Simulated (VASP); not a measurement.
These are RPBE GGA, VASP's PBE PAW potentials (set 64) (plane waves; VASP) values and carry that method's errors.

VASP ran on this input.

### INCAR
```
# general
SYSTEM   =  SnS2
PREC     =  Accurate
ENCUT    =  520
LREAL    =  .False.
LASPH    =  .True.

# electronic loop
EDIFF    =  1E-7
NELM     =  100
ALGO     =  Normal
LMAXMIX  =  4

# smearing
ISMEAR   =  0
SIGMA    =  0.05

# functional
GGA      =  RP

# ions
IBRION   =  2
NSW      =  30
ISIF     =  4
EDIFFG   =  -0.01

# output
LWAVE    =  .False.
LCHARG   =  .False.
```

### POSCAR
```
SnS2
1.0
  1.8688699120  -3.2369779328   0.0000000000
  1.8688699120   3.2369779328   0.0000000000
  0.0000000000   0.0000000000   7.3217036087
Sn S
1 2
direct
  0.0000000000   0.0000000000   1.0000000000
  0.3333330000   0.6666670000   0.2020652493
  0.6666670000   0.3333330000   0.7979347507
```

### KPOINTS
```
Automatic mesh
0
gamma
 7 7 3
0 0 0
```

POTCAR, in this order: Sn_d S (PBE.64 set). Program: vasp_std.

Without a dispersion term in the relaxation, distances and binding between the weakly bound layers, chains or molecules are unreliable, and so is what depends on them.

Problem. Predict the energy per atom (σ→0).

Solution. 
```json
{
 "energy per atom (σ→0)": "-4.117 eV/atom"
}
```

### OSZICAR
```
...
       N       E                     dE             d eps       ncg     rms          rms(c)
DAV:   1    -0.123497590535E+02   -0.21382E-05   -0.42135E-03   680   0.311E-01    0.275E-02
DAV:   2    -0.123497791019E+02   -0.20048E-04   -0.22639E-04   922   0.104E-01    0.106E-02
DAV:   3    -0.123497780079E+02    0.10939E-05   -0.39745E-06   864   0.170E-02    0.870E-03
DAV:   4    -0.123497778057E+02    0.20223E-06   -0.20498E-06   894   0.107E-02    0.464E-03
DAV:   5    -0.123497779288E+02   -0.12311E-06   -0.30564E-07   805   0.540E-03    0.151E-03
DAV:   6    -0.123497779598E+02   -0.30991E-07   -0.38412E-08   412   0.210E-03
   6 F= -.12349778E+02 E0= -.12349778E+02  d E =-.210951E-04
```

The compound is SnS2 in the 1T layered structure. This run relaxes it. Symmetry was kept, so distortions that lower it aren't found.
